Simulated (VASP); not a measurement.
**Cd2CuO3: relaxation of cell and atoms with PBE**

Cd2CuO3:

```
CELL_PARAMETERS angstrom
5.09839 0.00000 0.00000
-2.54919 4.41533 0.00000
0.00000 0.00000 3.96542
ATOMIC_POSITIONS crystal
Cd 0.33333 0.66667 0.00000
Cd 0.66667 0.33333 0.00000
Cu 0.00000 0.00000 0.00000
O 0.50000 0.00000 0.50000
O 0.50000 0.50000 0.50000
O 0.00000 0.50000 0.50000
```

The cell was built by a generator and needn't be a form met in nature.

```
Program                : VASP 6.6.1
Task                   : relaxation of cell and atoms
Functional             : PBE
Potentials or basis    : VASP PAW PBE potentials, release 64 (Cd, Cu, O)
Cutoff                 : 520 eV
k mesh                 : 3 × 3 × 4
Occupations            : gaussian, width 0.15 eV
Spin                   : no spin polarisation
Further INCAR settings : PREC = Normal; ALGO = Fast; EDIFF = 0.0001; IBRION = 2; EDIFFG = -0.08; NSW = 24; ISIF = 3
```

* Relaxed volume: 14.70 Å³/atom
* Relaxed cell: a = 5.771 Å, b = 5.771 Å, c = 3.058 Å, α = 90.00°, β = 90.00°, γ = 120.00°
* Space group after relaxing (to 0.05 Å): P6/mmm (No. 191)
* Energy gained by relaxing: 418.6 meV/atom
* Ionic steps: 12
* Pressure after relaxing: 0.0 GPa
* Band gap on the k mesh: none (metal or under the smearing width)

Stress tensor (GPa, compression positive):
```
 0.13  0.00  0.00
 0.00  0.13  0.00
 0.00  0.00 -0.22
```

The path:
```tsv
step	energy change (eV)	largest force (eV/Å)	pressure (GPa)	volume (Å³)
1	0.0000	0.0000	-6.73	89.27
2	-1.4539	0.0000	5.54	80.87
3	-1.6340	0.0000	13.12	77.38
4	-2.4468	0.0000	3.99	84.87
5	-2.4927	0.0000	0.71	88.18
6	-2.5032	0.0000	1.55	87.26
7	-2.5027	0.0000	2.03	87.44
8	-2.4993	0.0000	1.08	87.81
9	-2.5097	0.0000	-0.92	89.09
10	-2.5099	0.0000	-1.23	88.91
11	-2.5094	0.0000	-1.04	88.71
12	-2.5114	0.0000	0.01	88.19
```

Final structure:
```yaml
crystal:
  lattice:
    - [5.77101, 0.00000, 0.00000]
    - [-2.88550, 4.99784, 0.00000]
    - [0.00000, 0.00000, 3.05766]
  atoms:
    - { symbol: Cd, position: [0.33333, 0.66667, 0.00000] }
    - { symbol: Cd, position: [0.66667, 0.33333, 0.00000] }
    - { symbol: Cu, position: [0.00000, 0.00000, 0.00000] }
    - { symbol: O, position: [0.50000, 0.00000, 0.50000] }
    - { symbol: O, position: [0.50000, 0.50000, 0.50000] }
    - { symbol: O, position: [0.00000, 0.50000, 0.50000] }
```

Levels at points of the mesh, in eV from the Fermi level:
| k point | band 22 | band 23 | band 24 | band 25 | band 26 | band 27 | band 28 | band 29 | band 30 | band 31 |
| --- | --- | --- | --- | --- | --- | --- | --- | --- | --- | --- |
| (0.00, 0.00, 0.00) | -0.65 | -0.65 | -0.43 | -0.36 | -0.36 | 0.07 | 0.07 | 3.69 | 6.22 | 6.22 |
| (0.00, 0.00, 0.50) | -0.60 | -0.50 | -0.49 | -0.17 | 0.39 | 0.39 | 3.14 | 3.49 | 4.79 | 5.69 |

Wall time 2.2 min on 1 thread of Intel(R) Xeon(R) Platinum 8259CL CPU @ 2.50GHz (Skylake/Cascade Lake), on a shared host, peak memory 0.16 GiB.

Caveat: the k mesh is coarse (spacing up to 0.47 Å⁻¹), so the values aren't converged; an odd number of electrons without spin polarisation forces a metal; a magnetic or distorted state may lie lower; the run has no spin polarisation; semilocal functionals often make such compounds metallic where correlation or magnetic order opens a gap, which also shifts bond lengths; the relaxation stopped at a loose force limit of 0.08 eV/Å, so its end isn't a converged minimum. With open d or f shells a metallic result of PBE can be an artefact of self-interaction; +U or a hybrid may open a gap.
